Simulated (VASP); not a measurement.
# GaIr (Cmcm) in VASP: single point with r2SCAN+U

Aim: the single point of GaIr with r2SCAN+U.

All numbers are computed with VASP 6.6.1; they aren't measurements. Logs are shortened: lines on timing, memory, paths and dates and some standing lists are left out, and cuts for length are marked.

## 1. The cell of the first run

It takes space group Cmcm (No. 63, orthorhombic). The conventional cell has a = 3.818 Å, b = 9.687 Å, c = 3.697 Å, α = 90.00°, β = 90.00°, γ = 90.00°. Ir (site symmetry m2m) has 7 Ga at 2.70 to 2.87 Å and 10 Ir at 3.25 to 3.82 Å within 3.9 Å. Ga (site symmetry m2m) has 2 Ga at 2.45 Å and 7 Ir at 2.70 to 2.87 Å within 3.2 Å.

## 2. Single point, r2SCAN+U

Input file POSCAR:

```
GaIr
1.0
    3.8178510000      0.0000000000      0.0000000000
    1.9089260000     -4.8435070000      0.0000000000
    0.0000000000      0.0000000000     -3.6972980000
Ir Ga
2 2
Direct
    0.1380000000      0.7240000000      0.7500000000
    0.8620000000      0.2760000000      0.2500000000
    0.4170000000      0.1660000000      0.7500000000
    0.5830000000      0.8340000000      0.2500000000
```

Input file INCAR.step1:

```
SYSTEM = GaIr
PREC = Accurate
ENCUT = 520
ISMEAR = 0
SIGMA = 0.0139
LREAL = .False.
LASPH = .True.
NELM = 150
LMAXMIX = 4
LDAU = .True.
LDAUTYPE = 2
LDAUL = 2 -1
LDAUU = 1.58 0
LDAUJ = 0 0
NBANDS = 30
GGA = PE
ALGO = Normal
EDIFF = 1E-4
LWAVE = .True.
LCHARG = .False.
```

Input file INCAR.step2:

```
SYSTEM = GaIr
PREC = Accurate
ENCUT = 520
EDIFF = 1E-6
ISMEAR = 0
SIGMA = 0.0139
LREAL = .False.
LASPH = .True.
NELM = 150
ALGO = Normal
ISIF = 2
LWAVE = .False.
LCHARG = .False.
LMAXMIX = 4
LDAU = .True.
LDAUTYPE = 2
LDAUL = 2 -1
LDAUU = 1.58 0
LDAUJ = 0 0
LDAUPRINT = 1
METAGGA = R2SCAN
LMIXTAU = .True.
NBANDS = 30
ISTART = 1
```

Input file KPOINTS:

```
Automatic mesh
0
Gamma
  7 7 7
  0 0 0
```

Potentials or basis: VASP PAW PBE potentials, release 64 (Ir, Ga_d).

Started as:

```
$ cat potpaw_PBE.64/Ir/POTCAR potpaw_PBE.64/Ga_d/POTCAR > POTCAR
$ cp INCAR.step1 INCAR
$ mpirun -np 1 vasp_std > vasp.out
$ cp INCAR.step2 INCAR
$ mpirun -np 1 vasp_std > vasp.out
```

OUTCAR:

```text
SYSTEM = GaIr
   PREC = Accurate
   ENCUT = 520
   EDIFF = 1E-6
   ISMEAR = 0
   LREAL = .False.
   LASPH = .True.
   NELM = 150
   ISIF = 2
   METAGGA = R2SCAN
   ISTART = 1

 ion  position               nearest neighbor table
   1  0.138  0.724  0.750-   3 2.70   4 2.71   4 2.71   4 2.71   4 2.71   3 2.87   3 2.87   2 3.25
                             2 3.25
   2  0.862  0.276  0.250-   4 2.70   3 2.71   3 2.71   3 2.71   3 2.71   4 2.87   4 2.87   1 3.25
                             1 3.25
   3  0.417  0.166  0.750-   4 2.45   4 2.45   1 2.70   2 2.71   2 2.71   2 2.71   2 2.71   1 2.87
                             1 2.87
   4  0.583  0.834  0.250-   3 2.45   3 2.45   2 2.70   1 2.71   1 2.71   1 2.71   1 2.71   2 2.87
                             2 2.87

  LATTYP: Found a base centered orthorhombic cell.
 ALAT       =     3.8178510000
 B/A-ratio  =     2.5372949337
 C/A-ratio  =     0.9684238594

  Lattice vectors:

 A1 = (   1.9089250000,   4.8435070000,   0.0000000000)
 A2 = (   1.9089260000,  -4.8435070000,   0.0000000000)
 A3 = (   0.0000000000,   0.0000000000,  -3.6972980000)

Analysis of symmetry for initial positions (statically):
=====================================================================
 Subroutine PRICEL returns:
 Original cell was already a primitive cell.

 Routine SETGRP: Setting up the symmetry group for a
 base centered orthorhombic supercell.

 Subroutine GETGRP returns: Found  8 space group operations
 (whereof  4 operations were pure point group operations)
 out of a pool of  8 trial point group operations.

The static configuration has the point symmetry C_2h.
 The point group associated with its full space group is D_2h.

Analysis of symmetry for dynamics (positions and initial velocities):
=====================================================================
 Subroutine PRICEL returns:
 Original cell was already a primitive cell.

 Routine SETGRP: Setting up the symmetry group for a
 base centered orthorhombic supercell.

 Subroutine GETGRP returns: Found  8 space group operations
 (whereof  4 operations were pure point group operations)
 out of a pool of  8 trial point group operations.

The dynamic configuration has the point symmetry C_2h.
 The point group associated with its full space group is D_2h.

 Subroutine INISYM returns: Found  8 space group operations
 (whereof  4 operations are pure point group operations),
 and found     1 'primitive' translations

----------------------------------------------------------------------------------------

                                     Primitive cell

  volume of cell :      68.3697

  direct lattice vectors                    reciprocal lattice vectors
     3.817851000  0.000000000  0.000000000     0.261927456  0.103231012  0.000000000
     1.908926000 -4.843507000  0.000000000     0.000000000 -0.206461971  0.000000000
     0.000000000  0.000000000 -3.697298000     0.000000000  0.000000000 -0.270467785

  length of vectors
     3.817851000  5.206107810  3.697298000     0.281536204  0.206461971  0.270467785

  position of ions in fractional coordinates (direct lattice)
     0.138000000  0.724000000  0.750000000
     0.862000000  0.276000000  0.250000000
     0.417000000  0.166000000  0.750000000
     0.583000000  0.834000000  0.250000000

  ion indices of the primitive-cell ions
   primitive index   ion index
                 1           1
                 2           2
                 3           3
                 4           4

----------------------------------------------------------------------------------------

[... 106 lines left out ...]
  energy-cutoff  :      520.00
  volume of cell :       68.37
 maximum number of plane-waves:      1854
   NGX = 15   NGY = 19   NGZ = 13

atom =   1  type =  1  l = 2

 onsite density matrix

spin component  1

  0.7126  0.0000  0.0000 -0.0000  0.0000
  0.0000  0.6598  0.0000 -0.0000  0.0000
  0.0000  0.0000  0.8227  0.0000 -0.0087
 -0.0000 -0.0000  0.0000  0.6982 -0.0000
  0.0000  0.0000 -0.0087 -0.0000  0.7562

spin component  2

  0.7126  0.0000  0.0000 -0.0000  0.0000
  0.0000  0.6598  0.0000 -0.0000  0.0000
  0.0000  0.0000  0.8227  0.0000 -0.0087
 -0.0000 -0.0000  0.0000  0.6982 -0.0000
  0.0000  0.0000 -0.0087 -0.0000  0.7562

 occupancies and eigenvectors

  o =  0.6598  v = -0.0000  1.0000 -0.0000  0.0000 -0.0000  0.0000  0.0000  0.0000  0.0000  0.0000      0.0000  0.0000  0.0000  0.0000  0.0000  0.0000  0.0000  0.0000  0.0000  0.0000
  o =  0.6598  v =  0.0000  0.0000  0.0000  0.0000  0.0000 -0.0000  1.0000 -0.0000  0.0000 -0.0000      0.0000  0.0000  0.0000  0.0000  0.0000  0.0000  0.0000  0.0000  0.0000  0.0000
  o =  0.6982  v = -0.0000  0.0000  0.0000 -1.0000 -0.0000  0.0000  0.0000  0.0000  0.0000  0.0000      0.0000  0.0000  0.0000  0.0000  0.0000  0.0000  0.0000  0.0000  0.0000  0.0000
  o =  0.6982  v =  0.0000  0.0000  0.0000  0.0000  0.0000 -0.0000  0.0000  0.0000 -1.0000 -0.0000      0.0000  0.0000  0.0000  0.0000  0.0000  0.0000  0.0000  0.0000  0.0000  0.0000
  o =  0.7126  v =  0.0000  0.0000  0.0000  0.0000  0.0000 -1.0000 -0.0000  0.0000  0.0000  0.0000      0.0000  0.0000  0.0000  0.0000  0.0000  0.0000  0.0000  0.0000  0.0000  0.0000
  o =  0.7126  v = -1.0000 -0.0000  0.0000  0.0000  0.0000  0.0000  0.0000  0.0000  0.0000  0.0000      0.0000  0.0000  0.0000  0.0000  0.0000  0.0000  0.0000  0.0000  0.0000  0.0000
  o =  0.7551  v =  0.0000  0.0000  0.1282 -0.0000  0.9917  0.0000  0.0000  0.0000  0.0000  0.0000      0.0000  0.0000  0.0000  0.0000  0.0000  0.0000  0.0000  0.0000  0.0000  0.0000
  o =  0.7551  v =  0.0000  0.0000  0.0000  0.0000  0.0000  0.0000  0.0000  0.1282 -0.0000  0.9917      0.0000  0.0000  0.0000  0.0000  0.0000  0.0000  0.0000  0.0000  0.0000  0.0000
  o =  0.8238  v =  0.0000  0.0000  0.0000  0.0000  0.0000 -0.0000 -0.0000 -0.9917 -0.0000  0.1282      0.0000  0.0000  0.0000  0.0000  0.0000  0.0000  0.0000  0.0000  0.0000  0.0000
  o =  0.8238  v = -0.0000 -0.0000 -0.9917 -0.0000  0.1282  0.0000  0.0000  0.0000  0.0000  0.0000      0.0000  0.0000  0.0000  0.0000  0.0000  0.0000  0.0000  0.0000  0.0000  0.0000

atom =   2  type =  1  l = 2

 onsite density matrix

spin component  1

  0.7126  0.0000  0.0000 -0.0000  0.0000
  0.0000  0.6598 -0.0000 -0.0000  0.0000
  0.0000 -0.0000  0.8227  0.0000 -0.0087
 -0.0000 -0.0000  0.0000  0.6982 -0.0000
  0.0000  0.0000 -0.0087 -0.0000  0.7562

spin component  2

  0.7126  0.0000  0.0000 -0.0000  0.0000
  0.0000  0.6598 -0.0000 -0.0000  0.0000
  0.0000 -0.0000  0.8227  0.0000 -0.0087
 -0.0000 -0.0000  0.0000  0.6982 -0.0000
  0.0000  0.0000 -0.0087 -0.0000  0.7562

 occupancies and eigenvectors

  o =  0.6598  v =  0.0000 -1.0000  0.0000 -0.0000 -0.0000  0.0000  0.0000  0.0000  0.0000  0.0000      0.0000  0.0000  0.0000  0.0000  0.0000  0.0000  0.0000  0.0000  0.0000  0.0000
  o =  0.6598  v =  0.0000  0.0000  0.0000  0.0000  0.0000  0.0000 -1.0000  0.0000 -0.0000 -0.0000      0.0000  0.0000  0.0000  0.0000  0.0000  0.0000  0.0000  0.0000  0.0000  0.0000
  o =  0.6982  v = -0.0000  0.0000  0.0000 -1.0000 -0.0000  0.0000  0.0000  0.0000  0.0000  0.0000      0.0000  0.0000  0.0000  0.0000  0.0000  0.0000  0.0000  0.0000  0.0000  0.0000
  o =  0.6982  v =  0.0000  0.0000  0.0000  0.0000  0.0000 -0.0000  0.0000  0.0000 -1.0000 -0.0000      0.0000  0.0000  0.0000  0.0000  0.0000  0.0000  0.0000  0.0000  0.0000  0.0000
  o =  0.7126  v =  0.0000  0.0000  0.0000  0.0000  0.0000 -1.0000 -0.0000  0.0000  0.0000  0.0000      0.0000  0.0000  0.0000  0.0000  0.0000  0.0000  0.0000  0.0000  0.0000  0.0000
  o =  0.7126  v = -1.0000 -0.0000  0.0000  0.0000  0.0000  0.0000  0.0000  0.0000  0.0000  0.0000      0.0000  0.0000  0.0000  0.0000  0.0000  0.0000  0.0000  0.0000  0.0000  0.0000
  o =  0.7551  v =  0.0000  0.0000  0.0000  0.0000  0.0000  0.0000 -0.0000  0.1282 -0.0000  0.9917      0.0000  0.0000  0.0000  0.0000  0.0000  0.0000  0.0000  0.0000  0.0000  0.0000
  o =  0.7551  v =  0.0000 -0.0000  0.1282 -0.0000  0.9917  0.0000  0.0000  0.0000  0.0000  0.0000      0.0000  0.0000  0.0000  0.0000  0.0000  0.0000  0.0000  0.0000  0.0000  0.0000
  o =  0.8238  v = -0.0000 -0.0000 -0.9917 -0.0000  0.1282  0.0000  0.0000  0.0000  0.0000  0.0000      0.0000  0.0000  0.0000  0.0000  0.0000  0.0000  0.0000  0.0000  0.0000  0.0000
  o =  0.8238  v =  0.0000  0.0000  0.0000  0.0000  0.0000 -0.0000 -0.0000 -0.9917 -0.0000  0.1282      0.0000  0.0000  0.0000  0.0000  0.0000  0.0000  0.0000  0.0000  0.0000  0.0000

 number of electron      43.9999986 magnetization

 Free energy of the ion-electron system (eV)
  ---------------------------------------------------
  ext. energy  EPLUGINS =         0.00000000
  ---------------------------------------------------
  free energy    TOTEN  =      -123.80717395 eV

  energy without entropy =     -123.80701834  energy(sigma->0) =     -123.80709615

 E-fermi :   6.0592     XC(G=0): -13.2459

 val. band max:        6.0522690995   @ k =  -0.4286   0.1429   0.1429
 cond. band min:       6.0844129304   @ k =  -0.1429   0.4286   0.0000
 fundamental gap:      0.0321438309
 Fermi energy:         6.0591918913

 k-point     1 :       0.0000    0.0000    0.0000
  band No.  band energies     occupation
      1      -9.5024      2.00000
      2      -9.4054      2.00000
      3      -9.2829      2.00000
      4      -9.2562      2.00000
      5      -9.1559      2.00000
      6      -9.0343      2.00000
[... 781 lines left out ...]
     29      13.7930      0.00000
     30      14.6131      0.00000

 [... further k-points ...]

------------------------ aborting loop because EDIFF is reached ----------------------------------------

  FORCE on cell =-STRESS in cart. coord.  units (eV):
  Direction    XX          YY          ZZ          XY          YZ          ZX
  --------------------------------------------------------------------------------------
  -------------------------------------------------------------------------------------
  Total      -11.9203806    -11.9541054     -4.8872706      0.0000012     -0.0000000      0.0000000
  in kB     -279.3427108   -280.1330192   -114.5285086      0.0000289     -0.0000000      0.0000000
  external PRESSURE =    -224.6680795 kB  Pullay stress =       0.0000000 kB

 VOLUME and BASIS-vectors are now :
 -----------------------------------------------------------------------------
  energy-cutoff  :      520.00
  volume of cell :       68.37
      direct lattice vectors                 reciprocal lattice vectors
     3.817851000  0.000000000  0.000000000     0.261927456  0.103231012  0.000000000
     1.908926000 -4.843507000  0.000000000     0.000000000 -0.206461971  0.000000000
     0.000000000  0.000000000 -3.697298000     0.000000000  0.000000000 -0.270467785

 POSITION                                       TOTAL-FORCE (eV/Angst)
 -----------------------------------------------------------------------------------
      1.90893     -3.50670     -2.77297         0.000000     -0.610075      0.000000
      3.81785     -1.33681     -0.92432        -0.000000      0.610075      0.000000
      1.90893     -0.80402     -2.77297         0.000000     -2.097411      0.000000
      3.81785     -4.03948     -0.92432        -0.000000      2.097411     -0.000000
 -----------------------------------------------------------------------------------
    total drift:                                0.000000     -0.000000      0.000000

  FREE ENERGIE OF THE ION-ELECTRON SYSTEM (eV)
  ---------------------------------------------------
  free  energy   TOTEN  =      -123.8071739517 eV

  energy  without entropy=     -123.8070183427  energy(sigma->0) =     -123.80709615
```

Wall time 8.3 min (1 thread of Intel Xeon (Emerald Rapids), shared host); peak memory 0.26 GiB.

What came out:

| Property | Result |
| --- | --- |
| Free energy | -123.8072 eV |
| Pressure | -22.5 GPa |
| Largest force | 2.097 eV/Å |
| Band gap on the k mesh | zero (bands 22 and 23 overlap by 1.37 eV) |

Forces on the atoms (eV/Å):
```
Ir   0.000 -0.610  0.000
Ir   0.000  0.610  0.000
Ga   0.000 -2.097  0.000
Ga   0.000  2.097  0.000
```

Stress tensor (GPa, compression positive):
```
-27.93   0.00   0.00
  0.00 -28.01   0.00
  0.00   0.00 -11.45
```

Levels at points of the mesh, in eV from the Fermi level:
| k point | band 19 | band 20 | band 21 | band 22 | band 23 | band 24 | band 25 | band 26 |
| --- | --- | --- | --- | --- | --- | --- | --- | --- |
| (0.00, 0.00, 0.00) | -1.50 | -1.20 | -1.18 | -0.09 | 0.74 | 2.11 | 4.20 | 4.79 |

Eigenvalues of the final occupation matrices:
```
    site  spin  trace               eigenvalues
site 1 d     1   3.65  0.66 0.70 0.71 0.76 0.82
site 1 d     2   3.65  0.66 0.70 0.71 0.76 0.82
site 2 d     1   3.65  0.66 0.70 0.71 0.76 0.82
site 2 d     2   3.65  0.66 0.70 0.71 0.76 0.82
```

Caveat: the stress differs along the axes, from -28 to -11 GPa; the PAW data sets were made with another functional, which shifts forces and pressure a little; spin-orbit coupling is left out, which moves the levels of the heavy elements; U without spin polarisation on a metal has little footing; the U is typed as a test and isn't derived for this compound.

The gap in the log of VASP goes by the Fermi energy; the results here count the filled bands.